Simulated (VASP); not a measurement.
Zr (space group Im-3m): the measured cell of entry 9008559 of the Crystallography Open Database is

```
CELL_PARAMETERS angstrom
     -1.81000     1.81000     1.81000
      1.81000    -1.81000     1.81000
      1.81000     1.81000    -1.81000
ATOMIC_POSITIONS crystal
  Zr 0.00000 0.00000 0.00000
```

The numbers are results of r2SCAN+rVV10, VASP's PBE PAW potentials (set 64) (plane waves; VASP), not measurements. Run with 400 eV cut-off, 16×16×16 Γ-centred mesh, tetrahedra with Blöchl corrections, potentials Zr_sv.

The calculation is for a static lattice at zero pressure; the measurement, whose temperature isn't given here, holds thermal and zero-point expansion. The entry's conditions were not checked, so it may have been measured under pressure.

Question: How far does the relaxed conventional cell lie from the measured one?

Answer: 
```tsv
	measured	computed	difference
a (Å)	3.620	3.567	-1.5 %
V (Å³/atom)	23.72	22.70	-4.3 %
```

The structure comes from a measured Zr entry (Im-3m) of the Crystallography Open Database, whose conditions weren't checked. It was relaxed first. Symmetry was kept, so distortions that lower it aren't found.
